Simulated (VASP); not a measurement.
Wanted: the native input for a VASP 6.6.1 run.

| Property | Result |
| --- | --- |
| Task | single point |
| Functional | PBE |
| Dispersion | D3(BJ) |
| Potentials or basis | VASP PAW PBE potentials, release 64 (P, As) |
| Cutoff | 520 eV |
| k mesh | 9 × 9 × 1 |
| Occupations | gaussian, width 0.02 eV |
| Spin | no spin polarisation |
| Dipole correction | yes |
| Further INCAR settings | ALGO = Fast; EDIFF = 1e-06; NBANDS = 12 |

The structure of AsP lies in POSCAR:

```
AsP
1.0
    3.4237194663      0.0000000000      0.0000000000
   -1.7118597331      2.9650280332      0.0000000000
    0.0000000000      0.0000000000     28.0000000000
P As
1 1
Direct
    0.3333333333      0.6666666667      0.5236412171
    0.6666666667      0.3333333333      0.4763587829
```

The cell was built by a generator and needn't be a form met in nature.

The input as run:

INCAR

```
SYSTEM = AsP
PREC = Accurate
ENCUT = 520
EDIFF = 1E-6
ISMEAR = 0
SIGMA = 0.02
LREAL = .FALSE.
LASPH = .TRUE.
NELM = 100
ALGO = Fast
ISIF = 2
LWAVE = .FALSE.
LCHARG = .FALSE.
LDIPOL = .TRUE.
IDIPOL = 3
DIPOL = 0.5 0.5 0.500
GGA = PE
IVDW = 12
NBANDS = 12
```

KPOINTS

```
regular mesh
0
G
  9 9 1
  0 0 0
```

Potentials or basis: VASP PAW PBE potentials, release 64 (P, As).

Launch:

```console
$ cat potpaw_PBE.64/P/POTCAR potpaw_PBE.64/As/POTCAR > POTCAR
$ mpirun -np 1 vasp_std > vasp.out
```

Results of the run:

- Largest force: 0.030 eV/Å
- Band gap on the k mesh: 1.77 eV, indirect (least direct gap 2.35 eV)
- Dispersion energy per atom: -0.211 eV

Wall time 93 s on 1 thread of Intel(R) Xeon(R) Platinum 8488C (Sapphire Rapids), with other jobs on the host, peak memory 0.41 GiB.
